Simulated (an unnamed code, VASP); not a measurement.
**SnTeSe: VASP beside the unnamed code**

```xyz
6
Lattice="3.9346 0.0000 0.0000 -1.9673 3.4075 0.0000 0.0000 0.0000 24.3465" Properties=species:S:1:pos:R:3 pbc="T T T"
Sn    0.0000    0.0000    6.3575
Sn   -0.6558    1.1358   12.6490
Se    0.0000    2.2717    7.9233
Se   -0.6558    3.4075   11.0833
Te    1.9673    1.1358    4.5000
Te    1.3115    2.2717   14.5065
```

Alike in both runs: task single point; functional PBE; dispersion D3(BJ); k mesh 9 × 9 × 1; occupations gaussian, width 0.1 eV; no spin polarisation.

|  | VASP | unnamed code |
| --- | --- | --- |
| version | VASP 6.6.1 | unnamed code |
| potentials or method | VASP PAW PBE potentials, release 64 (Sn_d, Se, Te) | scalar-relativistic, plane waves, PAW |
| plane-wave cutoff (eV) | 520 | 420 |
| valence electrons in the cell | 52 | 92 |

VASP gave:

```
gap on the k mesh at the Fermi level (eV)  : none
rms of the force components (eV/Å)         : 0.046
work function, face that differs most (eV) : 4.83
```

Task: Estimate the unnamed code's values.

Result: gap on the k mesh at the Fermi level (eV): none; rms of the force components (eV/Å): 0.044; work function, face that differs most (eV): 4.89.

A gap of «none» marks a metal or a gap that the smearing closes. The two sets of potentials don't hold the same shells in valence.

The runs have no spin-orbit coupling, so splittings on Te are missing.

Time and hardware:

|  | VASP | unnamed code |
| --- | --- | --- |
| wall time | not given | 50 s |
| run on | 1 core | 1 thread |
| processor | Intel Xeon 6975P-C (Granite Rapids) | Arm Neoverse V2 |
| launch command | `mpirun -np 1 vasp_std > vasp.out` | `dft run input.yaml --threads 1 --pin off --max-ram 3072MiB --backend cpu --events-out ev --progress --plain --runs-dir out` |

Each run was timed once on a shared host, so it is rough. A run may also have computed things that aren't shown. The unnamed code was a development build. These times show the scale of the cost.
